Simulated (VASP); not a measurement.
Given:

```
CELL_PARAMETERS angstrom
      3.96916     0.00000     0.00000
      0.00000     3.96916     0.00000
      0.00000     0.00000     3.96916
ATOMIC_POSITIONS crystal
  Sr 0.00000 0.00000 0.00000
  V  0.50000 0.50000 0.50000
  O  0.50000 0.00000 0.50000
  O  0.00000 0.50000 0.50000
  O  0.50000 0.50000 0.00000
```

The numbers are results of PBE GGA, VASP's PBE PAW potentials (set 64) (plane waves; VASP), not measurements. Settings: 400 eV cut-off, 7×7×7 Γ-centred mesh, Gaussian smearing of 0.10 eV, potentials Sr_sv V_sv O.

The run has a spin-polarised start. Other spin orders were not tried in this run.

Problem. Give the spin-up energies of bands 12 to 24 at the high-symmetry points, in eV from the Fermi level.

Solution. 
```csv
band,Γ,X,M,R
12,-4.72,-6.02,-6.33,-6.58
13,-4.72,-4.66,-6.06,-5.78
14,-4.72,-4.66,-5.79,-5.78
15,-2.77,-4.06,-4.40,-5.29
16,-2.77,-3.98,-4.40,-5.29
17,-2.77,-3.98,-3.76,-5.29
18,-2.12,-3.49,-3.20,-1.70
19,-2.12,-2.50,-3.20,-1.70
20,-2.12,-2.50,-1.79,-1.70
21,-0.74,-0.65,0.88,1.37
22,-0.74,0.90,0.88,1.37
23,-0.74,0.90,1.20,1.37
24,1.07,1.08,1.94,4.85
```

It has no gap at this level: it comes out as a metal or semimetal. The moment fell to about 0.01 μB per cell, so the state is practically non-magnetic. The spin-down energies lie within 0.02 eV of the spin-up ones, and that difference shouldn't be read as a real exchange splitting.

The structure comes from a computed database's SrVO3 entry; how it stands against other phases isn't given here. The cell was not relaxed at this level and is strongly stretched, so the bands are not those of SrVO3 at its equilibrium volume.
